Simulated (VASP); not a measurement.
Method: PBE GGA, VASP's PBE PAW potentials (set 64) (plane waves; VASP 6.6.1).

VASP ran on this input.

KPOINTS:
```
Automatic mesh
0
Gamma
8 8 8
0 0 0
```

File POSCAR:
```
Sn
1
    0.0000000000     2.9554688258     2.9554688258
    2.9554688258     0.0000000000     2.9554688258
    2.9554688258     2.9554688258     0.0000000000
Sn
2
Direct
  0.0000000000   0.0000000000   0.0000000000
  0.2500000000   0.2500000000   0.2500000000
```

INCAR:
```
SYSTEM = Sn
PREC = Accurate
ENCUT = 500
EDIFF = 1E-6
NELM = 100
ALGO = Normal
LREAL = .FALSE.
LASPH = .TRUE.
ISMEAR = 0
SIGMA = 0.05
GGA = PE
LMAXMIX = 4
LWAVE = .FALSE.
LCHARG = .FALSE.
IBRION = 2
ISIF = 3
NSW = 40
EDIFFG = -0.02
PSTRESS = 450
```

POTCAR, in this order: Sn_d (PBE.64 set). Program: vasp_std.

The resulting files:

OSZICAR:
```
       N       E                     dE             d eps       ncg     rms          rms(c)
DAV:   1     0.207320139663E+03    0.20732E+03   -0.14800E+04  1044   0.242E+03
DAV:   2     0.121896469590E+02   -0.19513E+03   -0.19280E+03  1044   0.447E+02
DAV:   3    -0.580763565047E+01   -0.17997E+02   -0.17817E+02  1176   0.143E+02
DAV:   4    -0.636122609867E+01   -0.55359E+00   -0.55305E+00  1220   0.276E+01
DAV:   5    -0.638160446358E+01   -0.20378E-01   -0.20378E-01  1384   0.486E+00    0.490E+00
DAV:   6    -0.626997917442E+01    0.11163E+00   -0.46748E-02  1190   0.251E+00    0.288E+00
DAV:   7    -0.621553715097E+01    0.54442E-01   -0.92814E-02  1324   0.308E+00    0.206E-01
DAV:   8    -0.621757638363E+01   -0.20392E-02   -0.65877E-03  1142   0.888E-01    0.579E-02
DAV:   9    -0.621775815293E+01   -0.18177E-03   -0.32931E-04  1426   0.177E-01    0.245E-02
DAV:  10    -0.621775631965E+01    0.18333E-05   -0.19964E-05  1124   0.400E-02    0.795E-03
DAV:  11    -0.621775697095E+01   -0.65130E-06   -0.41092E-06   876   0.129E-02
   1 F= 0.82836812E+01 E0= 0.82837804E+01  d E =0.828368E+01
       N       E                     dE             d eps       ncg     rms          rms(c)
DAV:   1    -0.486691551729E+02   -0.42451E+02   -0.63206E+02  1390   0.340E+02    0.448E+01
DAV:   2    -0.429930158445E+01    0.44370E+02   -0.10289E+02  1156   0.353E+02    0.143E+01
DAV:   3     0.398045158232E+00    0.46973E+01   -0.11391E+01  1550   0.639E+01    0.555E+00
DAV:   4     0.108230951373E+01    0.68426E+00   -0.19259E+00  1628   0.177E+01    0.109E+00
DAV:   5     0.108564183211E+01    0.33323E-02   -0.12832E-01  1286   0.550E+00    0.525E-01
DAV:   6     0.108390686489E+01   -0.17350E-02   -0.89299E-03  1246   0.122E+00    0.930E-02
DAV:   7     0.108384448591E+01   -0.62379E-04   -0.11878E-03  1192   0.460E-01    0.351E-02
DAV:   8     0.108380841325E+01   -0.36073E-04   -0.11297E-04  1290   0.145E-01    0.130E-02
DAV:   9     0.108381057593E+01    0.21627E-05   -0.87646E-06  1378   0.514E-02    0.272E-03
DAV:  10     0.108381051865E+01   -0.57285E-07   -0.53711E-07   660   0.787E-03
   2 F= 0.11086766E+02 E0= 0.11087304E+02  d E =0.280309E+01
       N       E                     dE             d eps       ncg     rms          rms(c)
DAV:   1    -0.290818960095E+02   -0.30166E+02   -0.71071E+02  1092   0.746E+02    0.257E+01
DAV:   2    -0.116927725210E+02    0.17389E+02   -0.36216E+01  1334   0.105E+02    0.125E+01
DAV:   3    -0.566836383203E+01    0.60244E+01   -0.19592E+01  1382   0.749E+01    0.248E+00
DAV:   4    -0.549493633193E+01    0.17343E+00   -0.16060E+00  1524   0.179E+01    0.583E-01
DAV:   5    -0.541514243533E+01    0.79794E-01   -0.69762E-02  1352   0.328E+00    0.535E-01
DAV:   6    -0.540642423924E+01    0.87182E-02   -0.61019E-03  1592   0.874E-01    0.358E-01
DAV:   7    -0.540411652084E+01    0.23077E-02   -0.67672E-03  1350   0.133E+00    0.684E-02
DAV:   8    -0.540408066751E+01    0.35853E-04   -0.19209E-04  1188   0.142E-01    0.159E-02
DAV:   9    -0.540408484266E+01   -0.41751E-05   -0.23883E-05  1346   0.746E-02    0.130E-02
DAV:  10    -0.540408464874E+01    0.19392E-06   -0.25203E-06   898   0.236E-02
   3 F= 0.80832272E+01 E0= 0.80833971E+01  d E =-.200454E+00
       N       E                     dE             d eps       ncg     rms          rms(c)
DAV:   1    -0.532426700791E+01    0.79818E-01   -0.34582E-01  1168   0.114E+01    0.715E-01
DAV:   2    -0.531056794112E+01    0.13699E-01   -0.23127E-02  1336   0.309E+00    0.315E-01
DAV:   3    -0.530736850279E+01    0.31994E-02   -0.86628E-03  1356   0.180E+00    0.550E-02
DAV:   4    -0.530722959918E+01    0.13890E-03   -0.55386E-04  1310   0.321E-01    0.119E-02
DAV:   5    -0.530722631225E+01    0.32869E-05   -0.18473E-05  1390   0.687E-02    0.509E-03
DAV:   6    -0.530722690868E+01   -0.59643E-06   -0.28155E-06   948   0.173E-02
   4 F= 0.80802443E+01 E0= 0.80804107E+01  d E =-.203437E+00
       N       E                     dE             d eps       ncg     rms          rms(c)
DAV:   1    -0.528019278027E+01    0.27034E-01   -0.29124E-02  1166   0.334E+00    0.206E-01
DAV:   2    -0.527904903971E+01    0.11437E-02   -0.19125E-03  1336   0.887E-01    0.910E-02
DAV:   3    -0.527878534363E+01    0.26370E-03   -0.72909E-04  1356   0.521E-01    0.158E-02
DAV:   4    -0.527878031927E+01    0.50244E-05   -0.47464E-05  1310   0.949E-02    0.359E-03
DAV:   5    -0.527878012561E+01    0.19367E-06   -0.12125E-06   586   0.211E-02
   5 F= 0.80800182E+01 E0= 0.80801842E+01  d E =-.203663E+00
```

OUTCAR:
```
------------------------ aborting loop because EDIFF is reached ----------------------------------------
  FORCE on cell =-STRESS in cart. coord.  units (eV):
  Direction    XX          YY          ZZ          XY          YZ          ZX
  --------------------------------------------------------------------------------------
  Total       13.3362927     13.3362927     13.3362927      0.0000000      0.0000000      0.0000000
  in kB      449.2418824    449.2418824    449.2418824      0.0000000      0.0000000      0.0000000
  external PRESSURE =      -0.7581176 kB  Pullay stress =     450.0000000 kB
  volume of cell :       47.56
      direct lattice vectors                 reciprocal lattice vectors
     0.000000000  2.875710452  2.875710452    -0.173870078  0.173870078  0.173870078
     2.875710452  0.000000000  2.875710452     0.173870078 -0.173870078  0.173870078
     2.875710452  2.875710452 -0.000000000     0.173870078  0.173870078 -0.173870078
 POSITION                                       TOTAL-FORCE (eV/Angst)
 -----------------------------------------------------------------------------------
      0.00000      0.00000      0.00000        -0.000000     -0.000000     -0.000000
      1.43786      1.43786      1.43786         0.000000      0.000000      0.000000
 -----------------------------------------------------------------------------------
    total drift:                                0.000000      0.000000      0.000000
  FREE ENERGIE OF THE ION-ELECTRON SYSTEM (eV)
  ---------------------------------------------------
  free  energy   TOTEN  =        -5.2787801256 eV

  energy  without entropy=       -5.2784481962  energy(sigma->0) =       -5.27861416
  enthalpy is  TOTEN    =         8.0800182388 eV   P V=       13.3587983644

 reached required accuracy - stopping structural energy minimisation
```
(Selected blocks of OUTCAR.)

**CONTCAR**
```
Sn
   1.00000000000000
     0.0000000000000000    2.8757104519628096    2.8757104519628096
     2.8757104519628096    0.0000000000000000    2.8757104519628096
     2.8757104519628096    2.8757104519628096   -0.0000000000000000
  Sn
     2
Direct
     0.0000000000000000    0.0000000000000000    0.0000000000000000
     0.2500000000000000    0.2500000000000000    0.2500000000000000
```

Energy and stress use the plane-wave basis of the starting cell.

The compound is Sn in the diamond structure, grey tin, stable below 13 °C at ambient pressure. This run relaxes it under an external pressure of 45 GPa, where real tin takes denser phases, so the compressed diamond cell is hypothetical. Symmetry was kept, so distortions that lower it aren't found.
